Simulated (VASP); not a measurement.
# Be3Se2O in VASP: notebook, part 2 of 2

VASP 6.6.1. Earlier steps stand in the parts before.

## 3. Single point, PBE

This run uses another cell than the first one, of 13.22 Å³/atom.

The input, INCAR:

```
SYSTEM = Be3Se2O
PREC     = Accurate       ! precision mode
ENCUT    = 600            ! plane-wave cutoff, eV
EDIFF    = 1E-6           ! SCF threshold, eV
ISMEAR   = 0              ! smearing method
SIGMA    = 0.1            ! smearing width, eV
LREAL    = .False.        ! projectors in reciprocal space
LASPH    = .True.         ! aspherical terms in the spheres
NELM     = 120            ! most SCF steps
ALGO     = Normal         ! electronic algorithm
ISIF     = 2              ! what is computed and relaxed
LWAVE    = .False.        ! write WAVECAR
LCHARG   = .True.         ! write CHGCAR
GGA      = PE             ! functional
LELF     = .True.         ! ELF
LVHAR    = .True.       
NBANDS   = 36             ! bands
GGA_COMPAT= .False.
```

The input, KPOINTS:

```
Automatic mesh
0
Gamma
  4 4 4
  0 0 0
```

The input, POSCAR:

```
Be3Se2O
1.0
    0.0004189598      0.0002883552     -5.4426376328
   -0.0002038359      5.7413921684     -0.0003033783
    5.0754037700     -2.8708691125     -0.0002247856
Be Se O
6 4 2
Direct
    0.5864839229      0.4293168672      0.2676899041
    0.5864816636      0.1616316787      0.7323177723
    0.6720412533      0.8906609674     -0.0000045179
    0.0864896871      0.8383533716      0.2676689855
    0.0864990661      0.5706810249      0.7322991733
    0.1720201447      0.1093242847      0.0000237923
    0.9927892976      0.4839063850      0.3191277687
    0.4927996828      0.8352239325      0.3191441488
    0.4927878022      0.5161106634      0.6808754149
    0.9927759395      0.1647602259      0.6808638508
    0.5002034140      0.1466804658      0.0000016415
    0.0002281263      0.8533501326     -0.0000079345
```

Potentials or basis: VASP PAW PBE potentials, release 64 (Be, Se, O).

Run with:

```sh
> cat potpaw_PBE.64/Be/POTCAR potpaw_PBE.64/Se/POTCAR potpaw_PBE.64/O/POTCAR > POTCAR
> mpirun -np 1 vasp_std > vasp.out
```

Wall time 7.7 min (1 thread of Oxide Virtual Turin-like, shared host); peak memory 0.41 GiB.

Results (log left out):

```yaml
Free_energy: -61.4411 eV
Pressure: 0.1 GPa
Largest_force: 0.014 eV/Å
Band_gap_on_the_k_mesh: 3.25 eV (least direct gap 3.34 eV)
```

Forces in eV/Å, atoms in the order of the input:
```
Be   0.008  0.002  0.000
Be  -0.008  0.003  0.001
Be   0.000  0.000 -0.007
Be   0.008 -0.002  0.000
Be  -0.008 -0.003  0.001
Be  -0.001  0.001 -0.008
Se   0.003  0.005 -0.003
Se   0.002 -0.004 -0.003
Se  -0.003 -0.005 -0.003
Se  -0.002  0.005 -0.004
O    0.001 -0.002  0.012
O    0.001 -0.001  0.014
```

Levels at points of the mesh, in eV from the valence-band top:
```
           k point  band 22  band 23  band 24  band 25  band 26  band 27
(0.00, 0.00, 0.00)    -0.77    -0.37    -0.36     3.61     3.79     3.80
(0.50, 0.00, 0.00)    -0.98     0.00     0.00     3.91     3.91     5.58
(0.00, 0.50, 0.00)    -0.87    -0.82    -0.53     3.87     4.40     5.35
(0.50, 0.50, 0.00)    -1.17    -0.95    -0.95     3.76     3.76     4.32
(0.00, 0.00, 0.50)    -1.50    -0.10    -0.09     3.25     4.48     4.80
(0.50, 0.00, 0.50)    -1.21    -1.00    -1.00     3.65     3.65     4.60
(0.00, 0.50, 0.50)    -0.87    -0.82    -0.53     3.87     4.40     5.35
(0.50, 0.50, 0.50)    -1.17    -0.95    -0.95     3.76     3.76     4.32
```

A k mesh can miss the band edges.

## 4. Single point, PBE (12.81 Å³/atom)

This run uses another cell than the first one, of 12.81 Å³/atom.

The input, INCAR:

```
SYSTEM = Be3Se2O
PREC = Accurate ; ENCUT = 600
EDIFF = 1E-6 ; ISMEAR = 0
SIGMA = 0.02 ; LREAL = .FALSE.
LASPH = .TRUE. ; NELM = 120
ALGO = Normal ; ISIF = 2
LWAVE = .FALSE. ; LCHARG = .FALSE.
GGA = PE ; NBANDS = 36
GGA_COMPAT = .FALSE.
```

The input, KPOINTS:

```
Automatic mesh
0
G
  6 6 4
  0 0 0
```

The input, POSCAR:

```
Be3Se2O
1.0
    5.0261225783     -2.8397569921      0.0000000000
    5.0261225783      2.8397569921      0.0000000000
    0.0000000000      0.0000000000      5.3852362625
Be Se O
6 4 2
Direct
    0.8387396563      0.4294717929      0.4140563943
    0.5705282071      0.1612603437      0.4140563943
    0.1091626969      0.8908373031      0.3260665981
    0.4294717929      0.8387396563      0.9140563943
    0.1612603437      0.5705282071      0.9140563943
    0.8908373031      0.1091626969      0.8260665981
    0.8352159540      0.4837911519      0.0070755080
    0.4837911519      0.8352159540      0.5070755080
    0.1647840460      0.5162088481      0.5070755080
    0.5162088481      0.1647840460      0.0070755080
    0.8538691944      0.1461308056      0.5008695975
    0.1461308056      0.8538691944      1.0008695975
```

Run with:

```sh
> cat potpaw_PBE.64/Be/POTCAR potpaw_PBE.64/Se/POTCAR potpaw_PBE.64/O/POTCAR > POTCAR
> mpirun -np 1 vasp_std > vasp.out
```

Run time: 7.2 min. Hardware: 1 thread of Oxide Virtual Turin-like, shared host; peak memory 0.41 GiB.

Results (log left out):

- Free energy: -61.3859 eV
- Pressure: 3.5 GPa
- Largest force: 0.009 eV/Å
- Band gap on the k mesh: 3.01 eV (least direct gap 3.27 eV)

Forces in eV/Å, atoms in the order of the input:
```
Be   0.008  0.003  0.004
Be  -0.008  0.003  0.004
Be   0.000  0.000 -0.008
Be   0.008 -0.003  0.004
Be  -0.008 -0.003  0.004
Be   0.000  0.000 -0.008
Se   0.002  0.001 -0.004
Se   0.002 -0.001 -0.004
Se  -0.002 -0.001 -0.004
Se  -0.002  0.001 -0.004
O    0.000 -0.004  0.007
O    0.000  0.004  0.007
```

Levels at points of the mesh, in eV from the valence-band top:
| k point | band 20 | band 21 | band 22 | band 23 | band 24 | band 25 | band 26 | band 27 | band 28 | band 29 |
| --- | --- | --- | --- | --- | --- | --- | --- | --- | --- | --- |
| (0.00, 0.00, 0.00) | -1.97 | -1.16 | -0.94 | -0.53 | -0.53 | 3.37 | 3.59 | 3.86 | 4.16 | 6.11 |
| (0.50, 0.00, 0.00) | -1.58 | -1.38 | -1.06 | -0.99 | -0.70 | 3.71 | 4.27 | 5.27 | 5.38 | 5.38 |
| (0.50, 0.50, 0.00) | -2.42 | -1.82 | -1.68 | -0.25 | -0.25 | 3.08 | 4.32 | 4.66 | 4.74 | 5.27 |
| (0.00, 0.00, 0.50) | -1.87 | -1.15 | -1.15 | -0.15 | -0.15 | 3.81 | 3.81 | 5.47 | 5.47 | 6.14 |
| (0.50, 0.00, 0.50) | -1.56 | -1.36 | -1.36 | -1.14 | -1.14 | 3.63 | 3.63 | 4.18 | 4.18 | 5.37 |
| (0.50, 0.50, 0.50) | -1.63 | -1.41 | -1.41 | -1.19 | -1.19 | 3.51 | 3.51 | 4.48 | 4.48 | 5.62 |

Caveat: the cell stands under pressure.

## 5. Relaxation of cell and atoms, PBE

This run uses another cell than the first one, of 13.21 Å³/atom.

The input, INCAR:

```
ALGO = Normal
EDIFF = 1E-7
EDIFFG = -0.01
ENCUT = 600
GGA = PE
GGA_COMPAT = F
IBRION = 2
ISIF = 3
ISMEAR = 0
LASPH = T
LCHARG = F
LREAL = F
LWAVE = F
NELM = 120
NELMIN = 4
NSW = 100
PREC = Accurate
SIGMA = 0.02
```

The input, KPOINTS:

```
k-points
0
Gamma
  6 6 4
```

The input, POSCAR:

```
Be3Se2O
1.0
    5.0784514939     -2.8725097438      0.0000000000
    5.0784514939      2.8725097438      0.0000000000
    0.0000000000      0.0000000000      5.4334911274
Be Se O
6 4 2
Direct
    0.8386159019      0.4292519471      0.4139391821
    0.5707480529      0.1613840981      0.4139391821
    0.1090554096      0.8909445904      0.3281222663
    0.4292519471      0.8386159019      0.9139391821
    0.1613840981      0.5707480529      0.9139391821
    0.8909445904      0.1090554096      0.8281222663
    0.8346026876      0.4840959939      0.0069255825
    0.4840959939      0.8346026876      0.5069255825
    0.1653973124      0.5159040061      0.5069255825
    0.5159040061      0.1653973124      0.0069255825
    0.8537903552      0.1462096448      0.4993482045
    0.1462096448      0.8537903552      0.9993482045
```

Run with:

```sh
> cat potpaw_PBE.64/Be/POTCAR potpaw_PBE.64/Se/POTCAR potpaw_PBE.64/O/POTCAR > POTCAR
> mpirun -np 1 vasp_std > vasp.out
```

Run time: 18 min. Hardware: 1 thread of Oxide Virtual Turin-like, shared host; peak memory 0.44 GiB.

The run converged. Its results:

```yaml
Free_energy: -61.4411 eV
Relaxed_volume: 13.23 Å³/atom
Relaxed_cell: a = 5.833 Å, b = 5.833 Å, c = 5.444 Å, α = 90.00°, β = 90.00°, γ = 59.00°
Space_group_after_relaxing_to_0.1_Å: Cmc2_1 (No. 36)
Energy_gained_by_relaxing: 0.1 meV/atom
Ionic_steps: 4
Pressure_after_relaxing: 0.0 GPa
Largest_force_after_relaxing: 0.007 eV/Å
Band_gap_on_the_k_mesh: 3.03 eV (least direct gap 3.26 eV)
```

Forces on the atoms (eV/Å):
```
Be  -0.002  0.004 -0.005
Be   0.002  0.004 -0.005
Be   0.000 -0.007 -0.001
Be  -0.002 -0.004 -0.005
Be   0.002 -0.004 -0.005
Be   0.000  0.007 -0.001
Se  -0.002 -0.001  0.005
Se  -0.002  0.001  0.005
Se   0.002  0.001  0.005
Se   0.002 -0.001  0.005
O    0.000  0.005  0.001
O    0.000 -0.005  0.001
```

The path:
```
step  energy change (eV)  largest force (eV/Å)  pressure (GPa)  volume (Å³)
   1              0.0000                0.0403            0.15       158.53
   2             -0.0006                0.0183           -0.05       158.82
   3             -0.0006                0.0146           -0.10       158.89
   4             -0.0008                0.0075           -0.01       158.76
```

Final structure:
```
Be Se O
1.0
     5.07667   -2.87223    0.00000
     5.07667    2.87223    0.00000
     0.00000    0.00000    5.44390
Be Se O
6 4 2
Direct
  0.83872 0.42919 0.41362
  0.57081 0.16128 0.41362
  0.10927 0.89073 0.32783
  0.42919 0.83872 0.91362
  0.16128 0.57081 0.91362
  0.89073 0.10927 0.82783
  0.83498 0.48413 0.00710
  0.48413 0.83498 0.50710
  0.16502 0.51587 0.50710
  0.51587 0.16502 0.00710
  0.85355 0.14645 0.49992
  0.14645 0.85355 0.99992
```

Levels at points of the mesh, in eV from the valence-band top:
| k point | band 20 | band 21 | band 22 | band 23 | band 24 | band 25 | band 26 | band 27 | band 28 | band 29 |
| --- | --- | --- | --- | --- | --- | --- | --- | --- | --- | --- |
| (0.00, 0.00, 0.00) | -1.90 | -1.11 | -0.91 | -0.51 | -0.50 | 3.46 | 3.64 | 3.66 | 4.07 | 6.05 |
| (0.50, 0.00, 0.00) | -1.49 | -1.33 | -1.01 | -0.97 | -0.67 | 3.72 | 4.25 | 5.21 | 5.33 | 5.36 |
| (0.50, 0.50, 0.00) | -2.35 | -1.76 | -1.64 | -0.24 | -0.23 | 3.11 | 4.34 | 4.66 | 4.67 | 5.26 |
| (0.00, 0.00, 0.50) | -1.80 | -1.12 | -1.12 | -0.14 | -0.14 | 3.77 | 3.77 | 5.43 | 5.43 | 6.02 |
| (0.50, 0.00, 0.50) | -1.49 | -1.31 | -1.31 | -1.09 | -1.09 | 3.62 | 3.62 | 4.17 | 4.17 | 5.35 |
| (0.50, 0.50, 0.50) | -1.55 | -1.35 | -1.35 | -1.14 | -1.14 | 3.50 | 3.50 | 4.46 | 4.46 | 5.60 |

## 6. The runs side by side

```csv
task,cell,k mesh,smearing,gap on the mesh (eV),pressure (GPa),largest force (eV/Å)
single point,"a = 5.654, b = 5.654, c = 5.273 Å, angles 90.0, 90.0, 58.8°, 12 atoms, atomic positions A",6 × 6 × 4,gaussian 0.02 eV,2.97,11.7,0.01
single point,"a = 5.443, b = 5.741, c = 5.831 Å, angles 119.5, 90.0, 90.0°, 12 atoms, atomic positions B",4 × 4 × 4,gaussian 0.1 eV,3.25,0.1,0.01
single point,"a = 5.773, b = 5.773, c = 5.385 Å, angles 90.0, 90.0, 58.9°, 12 atoms, atomic positions C",6 × 6 × 4,gaussian 0.02 eV,3.01,3.5,0.01
relaxation of cell and atoms,"relaxed from a = 5.835, b = 5.835, c = 5.433 Å, angles 90.0, 90.0, 59.0°, 12 atoms, atomic positions D",6 × 6 × 4,gaussian 0.02 eV,3.03,0.0,0.01
```

Alike in all rows: level PBE; potentials or basis VASP PAW PBE potentials, release 64 (Be, Se, O); no spin polarisation; cutoff (eV) 600.

Caveats: the cell stands under pressure (at least some runs).

Total energies depend on the potentials used, so only differences within one code and one set of settings carry meaning.
